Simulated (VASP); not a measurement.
VASP runs on AsIr2 (space group P4/nmm) share one base input (PBE GGA, plane waves, VASP's PBE PAW potentials (set 64)) and change the settings named in each case.

**KPOINTS**
```
Automatic mesh
0
Gamma
5 5 3
0 0 0
```

INCAR:
```
ALGO = Normal
EDIFF = 1E-6
ENCUT = 300
GGA = PE
ISIF = 2
ISMEAR = 0
LASPH = T
LCHARG = F
LMAXMIX = 6
LREAL = F
LWAVE = F
NELM = 100
PREC = Accurate
SIGMA = 0.05
SYSTEM = AsIr2
```

### POSCAR
```
AsIr2
1
    3.8888360000     0.0000000000     0.0000000000
    0.0000000000     3.8888360000     0.0000000000
    0.0000000000     0.0000000000     5.9337660000
Ir As
4 2
Direct
  0.0000000000   0.0000000000   0.0000000000
  0.5000000000   0.5000000000   0.0000000000
  0.5000000000   0.0000000000   0.2700000000
  0.0000000000   0.5000000000   0.7300000000
  0.5000000000   0.0000000000   0.7000000000
  0.0000000000   0.5000000000   0.3000000000
```

POTCAR, in this order: Ir As (PBE.64 set). Program: vasp_std.

```csv
change,E(σ→0) (eV/atom),pressure (GPa),largest force (eV/Å),−TS (eV)
base run,-6.8688,30.08,5.092,-0.0110
"GGA removed, POTCAR Ir As (LDA.64 set)",-8.1717,17.61,4.526,-0.0113
"GGA_COMPAT = .FALSE., LNONCOLLINEAR = .TRUE., LSORBIT = .TRUE., MAGMOM = 0.0 0.0 0.0 0.0 0.0 0.0 0.0 0.0 0.0 0.0 0.0 0.0 0.0 0.0 0.0 0.0 0.0 0.0, program vasp_ncl",-7.1324,___,___,___
KPOINTS 2×2×2 Γ-centred mesh,-6.9839,28.38,5.834,-0.0093
```

### Question
Fill in the missing entries.

### Answer

- GGA_COMPAT = .FALSE., LNONCOLLINEAR = .TRUE., LSORBIT = .TRUE., MAGMOM = 0.0 0.0 0.0 0.0 0.0 0.0 0.0 0.0 0.0 0.0 0.0 0.0 0.0 0.0 0.0 0.0 0.0 0.0, program vasp_ncl, pressure (GPa): 30.96
- GGA_COMPAT = .FALSE., LNONCOLLINEAR = .TRUE., LSORBIT = .TRUE., MAGMOM = 0.0 0.0 0.0 0.0 0.0 0.0 0.0 0.0 0.0 0.0 0.0 0.0 0.0 0.0 0.0 0.0 0.0 0.0, program vasp_ncl, largest force (eV/Å): 4.998
- GGA_COMPAT = .FALSE., LNONCOLLINEAR = .TRUE., LSORBIT = .TRUE., MAGMOM = 0.0 0.0 0.0 0.0 0.0 0.0 0.0 0.0 0.0 0.0 0.0 0.0 0.0 0.0 0.0 0.0 0.0 0.0, program vasp_ncl, −TS (eV): -0.0101

Energies of different potentials or functionals have different zeros.  Unless said otherwise, spin-orbit coupling is left out, though it shifts the bands of the heavy elements here. At 300 eV the pressure can carry a Pulay error.

Left out are runs that ran out of time, are held back, or changed the cell or the kind of run, fixed moments of cells without a moment, rows past the twelfth, gaps on odd meshes, pressures of charged cells and columns that move by less than the noise.

The structure was generated: AsIr2 was put into an ordered model structure, which need not be its known phase. The cell was not relaxed at this level, forces remain on its atoms.
